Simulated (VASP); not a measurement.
Calculation: LDA (Ceperley-Alder, Perdew-Zunger), VASP's LDA PAW potentials (set 64) (plane waves; VASP).

A VASP calculation is set up with these files.

**KPOINTS**
```
kpoints
0
gamma
5 5 5
0 0 0
```

INCAR:
```
! general
SYSTEM  = CdGeAs2
PREC    = Accurate
ENCUT   = 500
LREAL   = .FALSE.   ! projection in real space or not
LASPH   = .TRUE.

! electronic loop
EDIFF   = 1E-6   ! SCF stop (eV)
NELM    = 100
ALGO    = Normal   ! blocked Davidson
LMAXMIX = 4   ! l cut-off of mixed one-centre charges

! smearing
ISMEAR  = 0
SIGMA   = 0.05   ! width (eV)

! ions
IBRION  = 2   ! conjugate gradients
NSW     = 40
ISIF    = 3   ! ions, shape and volume
EDIFFG  = -0.02   ! ionic stop

! output
LWAVE   = .FALSE.
LCHARG  = .FALSE.
```

File POSCAR:
```
CdGeAs2
1.0
 -2.9431050898   2.9431050898   5.5960034024
  2.9431050898  -2.9431050898   5.5960034024
  2.9431050898   2.9431050898  -5.5960034024
Cd Ge As
2 2 4
Cartesian
 -2.9431050898   2.9431050898   5.5960034024
 -0.0000000000   2.9431050898   2.7980017012
  0.0000000000   0.0000000000   5.5960034024
  2.9431050898   0.0000000000   2.7980017012
  1.3274081870   1.4715525449   6.9950042530
  1.4715525449  -1.3274081870   4.1970025518
  1.6156969028   1.4715525449   1.3990008506
  1.4715525449   4.2705132768  -1.3990008506
```

POTCAR, in this order: Cd Ge_d As (LDA.64 set). Program: vasp_std.

### Question
What does the run give for the energy per atom (σ→0), volume per atom, band gap (on the k-mesh)?

### Answer

energy per atom (σ→0): -4.424 eV/atom
band gap (on the k-mesh): 0.22 eV
volume per atom: 24.36 Å³/atom

OSZICAR:
```
...
       N       E                     dE             d eps       ncg     rms          rms(c)
DAV:   1    -0.353935925168E+02   -0.12952E-02   -0.22520E-02  1818   0.161E+00    0.236E-01
DAV:   2    -0.353925978566E+02    0.99466E-03   -0.24993E-03  1784   0.582E-01    0.950E-02
DAV:   3    -0.353924244217E+02    0.17343E-03   -0.35287E-04  1802   0.167E-01    0.675E-02
DAV:   4    -0.353923833497E+02    0.41072E-04   -0.74726E-05  1767   0.664E-02    0.162E-02
DAV:   5    -0.353923800757E+02    0.32740E-05   -0.20195E-05  1761   0.461E-02    0.672E-03
DAV:   6    -0.353923800835E+02   -0.78453E-08   -0.35635E-06  1304   0.129E-02
   3 F= -.35392380E+02 E0= -.35392377E+02  d E =-.992697E-03
```

The compound is CdGeAs2 in the chalcopyrite structure. This run relaxes it. Symmetry was kept, so distortions that lower it aren't found.
